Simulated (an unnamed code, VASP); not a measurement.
# Cross-check of GeF2 between VASP and the unnamed code, part 2 of 2

One calculation is typed for both programs; each brings its own data sets. How far apart do they land? Of the first pair: The structure shown is the end of the unnamed-code relaxation below.

VASP 6.6.1 and the unnamed code.

So far. Step 3 (VASP: single point, PBE, relaxed cell, pair 1): The run ends at a pressure of -0.02 GPa, with forces up to 0.0088 eV/Å.

### 5. The unnamed code: relaxation, PBE

Level of this step: the unnamed code beside VASP: Kohn-Sham DFT, plane waves, PBE (unnamed code).

The two programs are compared at the cell with which this relaxation starts, whose forces are those of its first step.

The structure compared here is the start of the unnamed-code relaxation; VASP solves that cell, so the two are compared at the walk's first step.

input.yaml

```yaml
crystal:
  lattice:
    - [3.3, 0.0, 0.0]
    - [-1.65, 2.85788, 0.0]
    - [0.0, 0.0, 20.0]
  atoms:
    - { symbol: Ge, position: [0.0, 0.0, 0.5] }
    - { symbol: F, position: [0.333333, 0.666667, 0.5475] }
    - { symbol: F, position: [0.666667, 0.333333, 0.4525] }
  periodic: [true, true, false]
kpoints:
  mp_grid: { grid: [9, 9, 1] }
hamiltonian:
  xc: pbe
  pseudopotentials: { kind: paw, paw: { folder: soft_1 } }
scf:
  occupations: { method: gaussian, width: 0.1 }
output:
  forces: true
  stress: true
  eigenvalues: true
relax:
  adjacent_minimum: "off"
  f_tol: 0.05
  max_steps: 80
  cell: { stress_2d_tol: 0.02 }
```

Run with:

```
$ dft run input.yaml --threads 4 --pin off --max-ram 16384MiB --backend cpu --events-out ev --progress --plain --runs-dir out
```

Numbers of over 12 decimals in the logs are rounded to 6 here.

The program printed:

```text
[...]
° read free of the cell's end (the report's vacuum.weakly_bound_levels)
--- Relaxed structure (8 steps of the walk, 8 accepted, 3 SCFs on fresh bases) ---
[...]
cell:  # Å, volume = 308.6015 Å³
    - [3.593181, 0, 0]
    - [-1.796591, 3.111786, 0]
    - [0, 0, 27.6]
  atoms:
    - { symbol: Ge, position: [0, 0, 0.362319] }
    - { symbol: F, position: [0.333333, 0.666667, 0.397691] }
    - { symbol: F, position: [0.666667, 0.333333, 0.326947] }
[key lines of the parts left out:]
SCF converged after 6 iterations
Free energy (F): -5911.725132 eV
Fermi energy:    -5.525861 eV
P = ½ c Tr σ = 0.0014 N/m
```

Wall time 13 s (4 threads of Arm Neoverse V1, shared host); peak memory 0.58 GiB.

### 6. VASP: single point, PBE, start cell, pair 2

The same cell, functional, mesh and smearing now go to VASP, with its own data sets.

INCAR

```
SYSTEM = GeF2
PREC = Accurate
ENCUT = 520
EDIFF = 1E-06
NELM = 120
ISMEAR = 0
SIGMA = 0.1
LREAL = .FALSE.
ALGO = Normal
GGA = PE
NBANDS = 20
LORBIT = 11
LWAVE = .FALSE.
LCHARG = .FALSE.
ISIF = 2
LDIPOL = .TRUE.
IDIPOL = 3
DIPOL = 0.5 0.5 0.362
LVHAR = .TRUE.
LASPH = .TRUE.
GGA_COMPAT = .FALSE.
EFERMI = MIDGAP
NELMDL = -8
KPAR = 2
```

POSCAR

```
GeF2
1.0
    3.2999980000      0.0000000000      0.0000000000
   -1.6499990000      2.8578820000      0.0000000000
    0.0000000000      0.0000000000     27.6000000000
Ge F
1 2
Direct
    0.0000000000      0.0000000000      0.3623188406
    0.3333333333      0.6666666667      0.3967391304
    0.6666666667      0.3333333333      0.3278985507
```

KPOINTS

```
Automatic mesh
0
Gamma
9 9 1
0 0 0
```

The projector-augmented-wave data sets are Ge_d and F (PBE family, release 64).

Run with:

```
$ mpirun -np 2 vasp_std
```

The program printed:

```text
[... set-up lines as in an earlier step ...]
 entering main loop
       N       E                     dE             d eps       ncg     rms          rms(c)
DAV:   1     0.284011706484E+03    0.28401E+03   -0.12724E+04   512   0.139E+03
DAV:   2     0.317009344316E+02   -0.25231E+03   -0.24030E+03   652   0.331E+02
DAV:   3    -0.131691862317E+02   -0.44870E+02   -0.43191E+02   656   0.156E+02
DAV:   4    -0.144447642168E+02   -0.12756E+01   -0.12737E+01   624   0.314E+01
[...]
DAV:  22    -0.130903729678E+02   -0.18853E-05   -0.17712E-08   516   0.113E-03    0.256E-04
DAV:  23    -0.130903751537E+02   -0.21859E-05   -0.43545E-08   476   0.112E-03    0.168E-04
DAV:  24    -0.130903755280E+02   -0.37430E-06   -0.50802E-09   448   0.831E-04
   1 F= -.13090376E+02 E0= -.13090376E+02  d E =-.179222E-39
```

OUTCAR, selected parts (step 6):

```text
  Total        7.3901589      7.3901584      2.9982270      0.0000000      0.0000000      0.0000000
  in kB       45.4880486     45.4880455     18.4547446      0.0000000      0.0000000      0.0000000
  external PRESSURE =      36.4769462 kB  Pullay stress =       0.0000000 kB

 POSITION                                       TOTAL-FORCE (eV/Angst)
 -----------------------------------------------------------------------------------
      0.00000      0.00000     10.00000         0.000000      0.000000      0.000000
     -0.00000      1.90525     10.95000        -0.000000      0.000000      1.628201
      1.65000      0.95263      9.05000         0.000000     -0.000000     -1.628201
 -----------------------------------------------------------------------------------
    total drift:                                0.000000      0.000000      0.000039

  FREE ENERGIE OF THE ION-ELECTRON SYSTEM (eV)
  ---------------------------------------------------
  free  energy   TOTEN  =       -13.0903755280 eV

  energy  without entropy=      -13.0903755280  energy(sigma->0) =      -13.09037553

[... 1 part as in an earlier step ...]

[... 2 further parts left out ...]
[key lines of the parts left out:]
E-fermi :  -3.1260
```

The run ends at a pressure of 3.65 GPa, with forces up to 1.6 eV/Å.

### 7. Differences

What differs besides the data sets and the points named for the pairs above, as far as they apply: the unnamed code takes its cutoff from its data sets, VASP runs at 520 eV. Total energies have different zeros and are not compared.

Forces (eV/Å; atoms numbered as in POSCAR):

```tsv
atom	unnamed code x, y, z	VASP x, y, z
Ge1	0.000, 0.000, 0.000	0.000, 0.000, 0.000
F2	0.000, 0.000, 1.603	0.000, 0.000, 1.628
F3	0.000, 0.000, -1.603	0.000, 0.000, -1.628
```

The forces differ by 12 meV/Å r.m.s., which is 1.5 % of the r.m.s. force of 0.768 eV/Å (both taken over all components). Where the cell holds vacuum, a pressure given here is an average over it and none of the material.

### 8. The unnamed code: relaxation, PBE

This run makes the geometry at which the two programs are then compared.

The structure compared here is the end of the unnamed-code relaxation.

This is the run of step 5 again, met here at its other cell.

### 9. VASP: single point, PBE, relaxed cell, pair 3

The same cell, functional, mesh and smearing now go to VASP, with its own data sets.

INCAR is that of step 6.

POSCAR

```
GeF2
1.0
    3.5931813012      0.0000000000      0.0000000000
   -1.7965906506      3.1117862873      0.0000000000
    0.0000000000      0.0000000000     27.6000000000
Ge F
1 2
Direct
    0.0000000000      0.0000000000      0.3623188406
    0.3333333333      0.6666666667      0.3976909481
    0.6666666667      0.3333333333      0.3269467331
```

KPOINTS is that of step 6.

Run with:

```
$ mpirun -np 2 vasp_std
```

The program printed:

```text
[... set-up lines as in an earlier step ...]
 entering main loop
       N       E                     dE             d eps       ncg     rms          rms(c)
DAV:   1     0.272314855484E+03    0.27231E+03   -0.12415E+04   548   0.131E+03
DAV:   2     0.323258549557E+02   -0.23999E+03   -0.22958E+03   664   0.300E+02
DAV:   3    -0.143115343358E+02   -0.46637E+02   -0.45631E+02   640   0.150E+02
[... 20 cycles as in an earlier step ...]
   1 F= -.13724741E+02 E0= -.13724741E+02  d E =-.503291E-81
```

Parts of OUTCAR (step 9):

```text
[... 6 parts as in an earlier step ...]

[... 1 further part left out ...]
[key lines of the parts left out:]
E-fermi :  -4.3636
```

The run ends at a pressure of -0.02 GPa, with forces up to 0.0088 eV/Å.

### 10. Side by side

Both answers:

```tsv
quantity	unnamed code	VASP	difference
gap on the k mesh (eV)	2.695	2.691	+0.005
```

The largest component of a force difference here is 9 meV/Å. A gap on the mesh is an upper bound, since the band edges may lie between its points. Where the cell holds vacuum, a pressure given here is an average over it and none of the material.

### 11. Results

| Quantity | Value |
| --- | --- |
| difference in gap on the k mesh (single point, PBE, relaxed cell, pair 1) | 0.0045 eV |
| r.m.s. force difference (single point, PBE, start cell, pair 2) | 1.5 % of the r.m.s. force |
| difference in gap on the k mesh (single point, PBE, relaxed cell, pair 3) | 0.0045 eV |

In words: The r.m.s. force difference is 1.5 % of the r.m.s. force (single point, PBE, start cell, pair 2), within the 3 % picked in this series as the mark of a large difference. Pairs 1 and 3 hold one cell, so they aren't independent. Such differences can come from data sets, numerical settings and the points named under the comparisons, not from the functional's error against experiment.

[Lines on the potential files, build, host, timing and source positions are cut from VASP's logs without a mark.]

[Logs are printed without paths, hosts, clocks, repeated set-up lines and the standing remarks that a program may print on its own settings, such as how far it seeks lower states.]

[Hosts, paths, dates, database ids (printed as entryN), source tags and the programs' standing remarks are cut or masked in the printed files.]

[VASP runs that did not converge can be left out without a line of their own.]
